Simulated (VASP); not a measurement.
A cell of NbIr3 (space group Pm-3m) near equilibrium:

```
Ir3Nb
1.0
    3.88220     0.00000     0.00000
    0.00000     3.88220     0.00000
    0.00000     0.00000     3.88220
Nb Ir
1 3
Cartesian
  0.00000   0.00000   0.00000
  1.94110   1.94110   0.00000
  0.00000   1.94110   1.94110
  1.94110   0.00000   1.94110
```

Calculation: PBEsol GGA, VASP's PBE PAW potentials (set 64) (plane waves; VASP).

```csv
run,ΔE (meV/atom),σxx,σyy,σzz,"largest shear component, with its sign (GPa)"
as it is,0.0,0.06,0.06,0.06,0.00
after one change,52.0,-17.88,-17.88,-17.88,0.00
```
Stress is in GPa, positive when the cell is compressed.

Q: What was changed between the two runs?
(A) biaxial strain of -3.0 % in the xy plane
(B) isotropic strain of -3.0 %
(C) uniaxial strain of +1.0 % along z
(D) isotropic strain of +2.0 %

A: D, isotropic strain of +2.0 %

The structure comes from a computed database's NbIr3 entry (Pm-3m); how it stands against other phases isn't given here.
